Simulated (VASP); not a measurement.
# CaBeBC (P3m1) in VASP: a series of runs

The runs below take CaBeBC through relaxation of cell and atoms, with vdW-DF-cx, PBE, PBE+D2, PBE+D3.

All numbers are computed with VASP 6.6.1; they aren't measurements. Logs are shortened: lines on timing, memory, paths and dates and some standing lists are left out, and cuts for length are marked.

### 1 The crystal as given

The structure is trigonal, space group P3m1 (No. 156). The conventional cell has a = 3.309 Å, b = 3.309 Å, c = 5.130 Å, α = 90.00°, β = 90.00°, γ = 120.00°. Ca (site symmetry 3m) is surrounded by 3 C at 2.59 Å and 3 B at 2.73 Å. Be (site symmetry 3m) is surrounded by 3 C at 1.99 Å and 3 B at 2.10 Å. B (site symmetry 3m) is surrounded by 1 C at 1.43 Å. C (site symmetry 3m) has 1 B at 1.43 Å as nearest neighbours.

The cell was built by a generator and needn't be a form met in nature.

### 2 Relaxation of cell and atoms, vdW-DF-cx

INCAR

```
SYSTEM = CaBeBC
PREC = Accurate ; ENCUT = 600
EDIFF = 1E-6 ; ISMEAR = -1
SIGMA = 0.05 ; LREAL = .FALSE.
LASPH = .TRUE. ; NELM = 100
ALGO = Fast ; ISIF = 3
LWAVE = .FALSE. ; LCHARG = .FALSE.
GGA = CX ; LUSE_VDW = .TRUE.
AGGAC = 0.0 ; IBRION = 2
NSW = 60 ; EDIFFG = -0.005
```

KPOINTS

```
Automatic mesh
0
G
  7 7 4
  0 0 0
```

POSCAR

```
CaBeBC
1.0
    3.3087300000      0.0000000000      0.0000000000
   -1.6543600000      2.8654400000      0.0000000000
    0.0000000000      0.0000000000      5.1304400000
Ca Be B C
1 1 1 1
Direct
    0.3333300000      0.6666700000      0.5285500000
    0.0000000000      0.0000000000      0.9787300000
    0.6666700000      0.3333300000      0.1480200000
    0.6666700000      0.3333300000      0.8683300000
```

Potentials or basis: VASP PAW PBE potentials, release 64 (Ca_sv, Be, B, C).

Run with:

```bash
$ cat potpaw_PBE.64/Ca_sv/POTCAR potpaw_PBE.64/Be/POTCAR potpaw_PBE.64/B/POTCAR potpaw_PBE.64/C/POTCAR > POTCAR
$ mpirun -np 1 vasp_std > vasp.out
```

OUTCAR:

```text
SYSTEM = CaBeBC
   PREC = Accurate
   ENCUT = 600
   EDIFF = 1E-6
   ISMEAR = -1
   LREAL = .FALSE.
   LASPH = .TRUE.
   NELM = 100
   ISIF = 3
   GGA = CX
   IBRION = 2
   NSW = 60
   EDIFFG = -0.005

 ion  position               nearest neighbor table
   1  0.333  0.667  0.529-   4 2.59   4 2.59   4 2.59
   2  0.000  0.000  0.979-   4 1.99   4 1.99   4 1.99   3 2.10   3 2.10   3 2.10
   3  0.667  0.333  0.148-   4 1.43   2 2.10   2 2.10   2 2.10
   4  0.667  0.333  0.868-   3 1.43   2 1.99   2 1.99   2 1.99   1 2.59   1 2.59   1 2.59

  LATTYP: Found a hexagonal cell.
 ALAT       =     3.3087300000
 C/A-ratio  =     1.5505768074

  Lattice vectors:

 A1 = (   3.3087300000,   0.0000000000,   0.0000000000)
 A2 = (  -1.6543600000,   2.8654400000,   0.0000000000)
 A3 = (   0.0000000000,   0.0000000000,   5.1304400000)

Analysis of symmetry for initial positions (statically):
=====================================================================
 Subroutine PRICEL returns:
 Original cell was already a primitive cell.

 Routine SETGRP: Setting up the symmetry group for a
 hexagonal supercell.

 Subroutine GETGRP returns: Found  2 space group operations
 (whereof  2 operations were pure point group operations)
 out of a pool of 24 trial point group operations.

The static configuration has the point symmetry C_1h.

Analysis of symmetry for dynamics (positions and initial velocities):
=====================================================================
 Subroutine PRICEL returns:
 Original cell was already a primitive cell.

 Routine SETGRP: Setting up the symmetry group for a
 hexagonal supercell.

 Subroutine GETGRP returns: Found  2 space group operations
 (whereof  2 operations were pure point group operations)
 out of a pool of 24 trial point group operations.

The dynamic configuration has the point symmetry C_1h.

 Subroutine INISYM returns: Found  2 space group operations
 (whereof  2 operations are pure point group operations),
 and found     1 'primitive' translations

----------------------------------------------------------------------------------------

                                     Primitive cell

  volume of cell :      48.6415

  direct lattice vectors                    reciprocal lattice vectors
     3.308730000  0.000000000  0.000000000     0.302230765  0.174492744  0.000000000
    -1.654360000  2.865440000  0.000000000     0.000000000  0.348986543  0.000000000
     0.000000000  0.000000000  5.130440000     0.000000000  0.000000000  0.194915056

  length of vectors
     3.308730000  3.308723833  5.130440000     0.348985893  0.348986543  0.194915056

  position of ions in fractional coordinates (direct lattice)
     0.333330000  0.666670000  0.528550000
     0.000000000  0.000000000  0.978730000
     0.666670000  0.333330000  0.148020000
     0.666670000  0.333330000  0.868330000

  ion indices of the primitive-cell ions
   primitive index   ion index
                 1           1
                 2           2
                 3           3
                 4           4

----------------------------------------------------------------------------------------

 KPOINTS: Automatic mesh

Automatic generation of k-mesh.
 Grid dimensions read from file:
 generate k-points for:    7    7    4

 Generating k-lattice:

  Cartesian coordinates                     Fractional coordinates (reciprocal lattice)
     0.043175824  0.024927535  0.000000000     0.142857143  0.000000000  0.000000000
     0.000000000  0.049855220  0.000000000     0.000000000  0.142857143  0.000000000
     0.000000000  0.000000000  0.048728764     0.000000000  0.000000000  0.250000000

  Length of vectors
     0.049855128  0.049855220  0.048728764

  Shift w.r.t. Gamma in fractional coordinates (k-lattice)
     0.000000000  0.000000000  0.000000000

 Subroutine IBZKPT returns following result:
 ===========================================

 Found     60 irreducible k-points:

 Following reciprocal coordinates:
            Coordinates               Weight
  0.000000  0.000000  0.000000      1.000000
  0.142857  0.000000  0.000000      4.000000
 -0.142857  0.142857  0.000000      2.000000
  0.285714 -0.000000  0.000000      4.000000
 -0.285714  0.285714  0.000000      2.000000
  0.428571 -0.000000  0.000000      4.000000
[... 16 lines left out ...]
  0.000000  0.285714  0.250000      4.000000
 -0.285714  0.285714  0.250000      2.000000
 [... further k-points ...]
   k-points           NKPTS =     60   k-points in BZ     NKDIM =     60   number of bands    NBANDS=     13
   number of dos      NEDOS =    301   number of ions     NIONS =      4
   total plane-waves  NPLWV =  32928
   dimension x,y,z NGX =    28 NGY =   28 NGZ =   42
   dimension x,y,z NGXF=    56 NGYF=   56 NGZF=   84
   ions per type =               1   1   1   1
   NGX,Y,Z   is equivalent  to a cutoff of  14.07, 14.07, 13.61 a.u.
   NGXF,Y,Z  is equivalent  to a cutoff of  28.14, 28.14, 27.22 a.u.
 SYSTEM =  CaBeBC
   PREC   = accura    normal or accurate (medium, high low for compatibility)
   ISTART =      0    job   : 0-new  1-cont  2-samecut
   ICHARG =      2    charge: 1-file 2-atom 10-const
   ISPIN  =      1    spin polarized calculation?
   LNONCOLLINEAR =      F non collinear calculations
   LSORBIT =      F    spin-orbit coupling
   LASPH  =      T    aspherical Exc in radial PAW
   ENCUT  =  600.0 eV  44.10 Ry    6.64 a.u.   6.61  6.61 10.25*2*pi/ulx,y,z
   NELM   =    100;   NELMIN=  2; NELMDL= -5     # of ELM steps
   EDIFF  = 0.1E-05   stopping-criterion for ELM
   LREAL  =      F    real-space projection
   EDIFFG = -.5E-02   stopping-criterion for IOM
   NSW    =     60    number of steps for IOM
   IBRION =      2    ionic relax: 0-MD 1-quasi-New 2-CG
   NFREE  =      1    steps in history (QN), initial steepest desc. (CG)
   ISIF   =      3    stress and relaxation
   ISYM   =      2    0-nonsym 1-usesym 2-fastsym
   POTIM  = 0.5000    time-step for ionic-motion
   TEBEG  =    0.0;   TEEND  =   0.0 temperature during run
   PSTRESS=    0.0 pullay stress
   NELECT =      19.0000    total number of electrons
   NUPDOWN=      -1.0000    fix difference up-down
   EMIN   =  10.00;   EMAX   =-10.00  energy-range for DOS
   EFERMI =   0.00;   METHOD = LEGACY
   ISMEAR =    -1;   SIGMA  =   0.05  broadening in eV -4-tet -1-fermi 0-gaus
   EFERMI_NEDOS =   21; number of points for ismear=-14 and -15
   IALGO  =     68    algorithm
   IMIX   =      4    mixing-type and parameters
     AMIX     =   0.40;   BMIX     =  1.00
     AMIX_MAG =   1.60;   BMIX_MAG =  1.00
  volume/ion in A,a.u.               =      12.16        82.06
  Fermi-wavevector in a.u.,A,eV,Ry     =   1.196714  2.261461 19.485227  1.432124
  Thomas-Fermi vector in A             =   2.332647
   LORBIT       =      0    0 simple, 1 ext, 2 COOP (PROOUT), +10 PAW based schemes
   GGA     = CX    functional components
   LHFCALC =     F    Hartree Fock is set to
   AEXX    =    0.0000 exact exchange contribution
   IVDW_NL    =     1    kernel type
   BPARAM     = 6.3000
   IVDW    =     0    specifies the selected vdW correction
   LEPSILON=     F    determine dielectric tensor
   LRPA    =     F    only Hartree local field effects (RPA)
 conjugate gradient relaxation of ions
 non-spin polarized calculation
 RMM-DIIS sequential band-by-band and
  energy-cutoff  :      600.00
  volume of cell :       48.64
 maximum number of plane-waves:      1641
   NGX = 13   NGY = 13   NGZ = 21

--------------------------------------- Ionic step        1  -------------------------------------------

 number of electron      19.0000000 magnetization

 Free energy of the ion-electron system (eV)
  ---------------------------------------------------
  ext. energy  EPLUGINS =         0.00000000
  ---------------------------------------------------
  free energy    TOTEN  =       -17.41992361 eV

  energy without entropy =      -17.41435495  energy(sigma->0) =      -17.41713928

------------------------ aborting loop because EDIFF is reached ----------------------------------------

  FORCE on cell =-STRESS in cart. coord.  units (eV):
  Direction    XX          YY          ZZ          XY          YZ          ZX
  --------------------------------------------------------------------------------------
  -------------------------------------------------------------------------------------
  Total       -0.2174673     -0.2174500     -0.2118592      0.0000141      0.0000308     -0.0000534
  in kB       -7.1630401     -7.1624685     -6.9783163      0.0004642      0.0010159     -0.0017595
  external PRESSURE =      -7.1012749 kB  Pullay stress =       0.0000000 kB
[... 103 lines left out ...]
  energy  without entropy=      -17.4162169168  energy(sigma->0) =      -17.41895972

Total vdW correction in eV:      2.5431744

[... ionic steps 4 to 14 ...]

--------------------------------------- Ionic step       15  -------------------------------------------

 number of electron      19.0000000 magnetization

------------------------ aborting loop because EDIFF is reached ----------------------------------------
[... 75 lines left out ...]
--------------------------------------- Ionic step       17  -------------------------------------------

 number of electron      19.0000000 magnetization

 Free energy of the ion-electron system (eV)
  ---------------------------------------------------
  ext. energy  EPLUGINS =         0.00000000
  ---------------------------------------------------
  free energy    TOTEN  =       -17.42304454 eV

  energy without entropy =      -17.41751846  energy(sigma->0) =      -17.42028150

 E-fermi :   4.4175     XC(G=0): -10.4126

 val. band max:        4.3371201050   @ k =  -0.4286   0.4286   0.0000
 cond. band min:       4.4695538164   @ k =  -0.2857  -0.1429   0.2500
 fundamental gap:      0.1324337114
 Fermi energy:         4.4175226083

 k-point     1 :       0.0000    0.0000    0.0000
  band No.  band energies     occupation
      1     -35.2882      2.00000
      2     -16.4874      2.00000
      3     -16.1911      2.00000
      4     -16.1911      2.00000
      5      -8.5220      2.00000
      6      -0.9974      2.00000
      7       0.5311      2.00000
      8       3.0061      2.00000
      9       3.0061      2.00000
     10       6.8724      0.00000
     11       8.8764      0.00000
     12       8.8764      0.00000
     13       9.1447      0.00000
[... 354 lines left out ...]
  band No.  band energies     occupation
      1     -35.2354      2.00000
      2     -16.5810      2.00000
      3     -16.4049      2.00000
      4     -16.2744      2.00000
      5      -7.7786      2.00000
      6      -0.9533      2.00000
      7       0.0588      2.00000
      8       2.0949      2.00000
      9       2.6044      2.00000
     10       5.0144      0.00001
     11       7.0799      0.00000
     12       8.0551      0.00000
     13       9.2268      0.00000

 [... further k-points ...]
[... 5 lines left out ...]
  --------------------------------------------------------------------------------------
  -------------------------------------------------------------------------------------
  Total        0.0007653      0.0007538     -0.0021584     -0.0000100     -0.0000073      0.0000126
  in kB        0.0254606      0.0250773     -0.0718060     -0.0003319     -0.0002426      0.0004201
  external PRESSURE =      -0.0070894 kB  Pullay stress =       0.0000000 kB
[... 23 lines left out ...]
  energy  without entropy=      -17.4175184585  energy(sigma->0) =      -17.42028150

Total vdW correction in eV:      2.5359801

 reached required accuracy - stopping structural energy minimisation
```

Run time: 11 min. Hardware: 1 thread of Intel Xeon Platinum 8488C (Sapphire Rapids), shared host; peak memory 0.45 GiB.

Results:

```
Free energy                            : -17.4230 eV
Relaxed volume                         : 12.04 Å³/atom
Relaxed cell                           : a = 3.300 Å, b = 3.300 Å, c = 5.105 Å, α = 90.00°, β = 90.00°, γ = 120.00°
Space group after relaxing (to 0.05 Å) : P3m1 (No. 156)
Energy gained by relaxing              : 0.8 meV/atom
Ionic steps                            : 17
Pressure after relaxing                : 0.0 GPa
Largest force after relaxing           : 0.004 eV/Å
Band gap on the k mesh                 : none (metal or under the smearing width)
```

Forces on the atoms (eV/Å):
```
Ca   0.000  0.000 -0.004
Be   0.000  0.000  0.002
B    0.000  0.000  0.000
C    0.000  0.000  0.002
```

Step by step:
```tsv
step	energy change (eV)	largest force (eV/Å)	pressure (GPa)	volume (Å³)
1	0.0000	0.2703	-0.71	48.64
2	0.0015	0.5390	-0.90	48.26
3	-0.0018	0.0889	-0.79	48.48
4	-0.0027	0.0607	0.50	47.96
5	-0.0030	0.0295	0.10	48.13
6	-0.0030	0.0302	0.06	48.13
7	-0.0031	0.0208	0.02	48.15
8	-0.0031	0.0310	-0.02	48.16
9	-0.0031	0.0176	0.03	48.16
10	-0.0031	0.0060	-0.01	48.16
11	-0.0031	0.0048	0.01	48.16
12	-0.0031	0.0056	0.01	48.16
13	-0.0031	0.0067	0.00	48.16
14	-0.0031	0.0069	0.00	48.16
15	-0.0031	0.0153	-0.02	48.16
16	-0.0031	0.0053	0.00	48.16
17	-0.0031	0.0040	0.00	48.16
```

Final structure:
```
Ca Be B C
1.0
     3.30044    0.00000    0.00000
    -1.65021    2.85826    0.00000
     0.00000    0.00000    5.10525
Ca Be B C
1 1 1 1
Cartesian
  0.0000 1.9055 2.7038
  -1.6502 2.8583 4.9879
  1.6502 0.9528 0.7639
  1.6502 0.9528 4.4281
```

Caveat: the PAW data sets were made with another functional, which shifts forces and pressure a little.

### 3 Relaxation of cell and atoms, PBE

INCAR

```
  PREC = Accurate
  ENCUT = 600
  EDIFF = 1E-6
  ISMEAR = -1
  SIGMA = 0.05
  LREAL = False
  LASPH = True
  NELM = 60
  ALGO = Normal
  ISIF = 3
  LWAVE = False
  LCHARG = False
  GGA = PE
  IBRION = 2
  NSW = 40
  EDIFFG = -0.01
```

KPOINTS

```
regular mesh
0
Gamma
  7 7 4
```

POSCAR is that of step 2.

Potentials or basis: VASP PAW PBE potentials, release 64 (Ca_sv, Be, B, C).

Run with:

```bash
$ cat potpaw_PBE.64/Ca_sv/POTCAR potpaw_PBE.64/Be/POTCAR potpaw_PBE.64/B/POTCAR potpaw_PBE.64/C/POTCAR > POTCAR
$ mpirun -np 1 vasp_std > vasp.out
```

Run time: 96 s. Hardware: 1 thread of Intel Xeon Platinum 8488C (Sapphire Rapids), shared host; peak memory 0.23 GiB.

Results (log left out):

* Free energy: -21.5610 eV
* Relaxed volume: 12.19 Å³/atom
* Relaxed cell: a = 3.312 Å, b = 3.312 Å, c = 5.134 Å, α = 90.00°, β = 90.00°, γ = 120.00°
* Space group after relaxing (to 0.05 Å): P3m1 (No. 156)
* Energy gained by relaxing: 0.0 meV/atom
* Ionic steps: 5
* Pressure after relaxing: 0.0 GPa
* Largest force after relaxing: 0.003 eV/Å
* Band gap on the k mesh: none (metal or under the smearing width)

Forces on the atoms (eV/Å):
```
Ca   0.000  0.000  0.003
Be   0.000  0.000 -0.003
B    0.000  0.000  0.003
C    0.000  0.000 -0.003
```

The path:
| step | energy change (eV) | largest force (eV/Å) | pressure (GPa) | volume (Å³) |
| --- | --- | --- | --- | --- |
| 1 | 0.0000 | 0.0231 | 0.28 | 48.64 |
| 2 | 0.0000 | 0.1042 | -0.16 | 48.79 |
| 3 | -0.0001 | 0.0337 | 0.09 | 48.71 |
| 4 | -0.0001 | 0.0251 | -0.05 | 48.82 |
| 5 | -0.0001 | 0.0030 | -0.01 | 48.78 |

Final structure:
```
CELL_PARAMETERS angstrom
3.31209 0.00000 0.00000
-1.65604 2.86835 0.00000
0.00000 0.00000 5.13414
ATOMIC_POSITIONS crystal
Ca 0.33333 0.66667 0.52860
Be 0.00000 0.00000 0.97866
B 0.66667 0.33333 0.14801
C 0.66667 0.33333 0.86836
```

Levels at points of the mesh, in eV from the Fermi level:
```
           k point  band 7  band 8  band 9  band 10  band 11  band 12
(0.00, 0.00, 0.00)   -3.89   -1.45   -1.45     2.39     4.43     4.43
(0.00, 0.00, 0.50)   -1.69   -1.37   -1.37     1.52     3.31     3.31
```

### 4 Relaxation of cell and atoms, PBE+D2

Edit INCAR of step 3 so:

```diff
@@ -13,2 +13,3 @@
   GGA = PE
+  IVDW = 1
   IBRION = 2
```

KPOINTS is that of step 3.

POSCAR is that of step 3.

Run with:

```bash
$ cat potpaw_PBE.64/Ca_sv/POTCAR potpaw_PBE.64/Be/POTCAR potpaw_PBE.64/B/POTCAR potpaw_PBE.64/C/POTCAR > POTCAR
$ mpirun -np 1 vasp_std > vasp.out
```

It took 2.6 min on 1 thread of Intel Xeon Platinum 8488C (Sapphire Rapids), shared host; peak memory 0.23 GiB.

The run converged. Its results:

```yaml
Free_energy: -22.5239 eV
Relaxed_volume: 11.77 Å³/atom
Relaxed_cell: a = 3.260 Å, b = 3.260 Å, c = 5.114 Å, α = 90.00°, β = 90.00°, γ = 120.00°
Space_group_after_relaxing_to_0.05_Å: P3m1 (No. 156)
Energy_gained_by_relaxing: 4.6 meV/atom
Ionic_steps: 10
Pressure_after_relaxing: 0.0 GPa
Largest_force_after_relaxing: 0.007 eV/Å
Band_gap_on_the_k_mesh: none (metal or under the smearing width)
Dispersion_energy_per_atom: -0.246 eV
```

Forces on the atoms (eV/Å):
```
Ca   0.000  0.000 -0.002
Be   0.000  0.000  0.006
B    0.000  0.000  0.002
C    0.000  0.000 -0.007
```

The path:
| step | energy change (eV) | largest force (eV/Å) | pressure (GPa) | volume (Å³) |
| --- | --- | --- | --- | --- |
| 1 | 0.0000 | 0.1862 | -3.13 | 48.64 |
| 2 | -0.0109 | 0.7356 | 1.17 | 46.99 |
| 3 | -0.0133 | 0.4770 | -0.16 | 47.47 |
| 4 | -0.0131 | 0.4821 | 0.49 | 46.55 |
| 5 | -0.0181 | 0.0356 | 0.13 | 47.02 |
| 6 | -0.0183 | 0.0232 | 0.02 | 47.06 |
| 7 | -0.0183 | 0.0193 | -0.08 | 47.10 |
| 8 | -0.0183 | 0.0408 | 0.01 | 47.08 |
| 9 | -0.0183 | 0.0134 | -0.03 | 47.09 |
| 10 | -0.0183 | 0.0070 | -0.01 | 47.07 |

Final structure:
```xyz
4
Lattice="3.2602 0.0000 0.0000 -1.6301 2.8234 0.0000 0.0000 0.0000 5.1140" Properties=species:S:1:pos:R:3 pbc="T T T"
Ca    0.0000    1.8823    2.7011
Be   -1.6301    2.8234    5.0131
B     1.6301    0.9411    0.7534
C     1.6301    0.9411    4.4383
```

Levels at points of the mesh, in eV from the Fermi level:
| k point | band 7 | band 8 | band 9 | band 10 | band 11 | band 12 |
| --- | --- | --- | --- | --- | --- | --- |
| (0.00, 0.00, 0.00) | -3.94 | -1.39 | -1.39 | 2.40 | 4.51 | 4.51 |
| (0.00, 0.00, 0.50) | -1.71 | -1.31 | -1.31 | 1.45 | 3.38 | 3.38 |

Caveat: atom-pairwise D2, TS and ULG terms overbind metals; pairwise dispersion overbinds metals, which lowers pressure and volume.

[end of part 1 of 2]
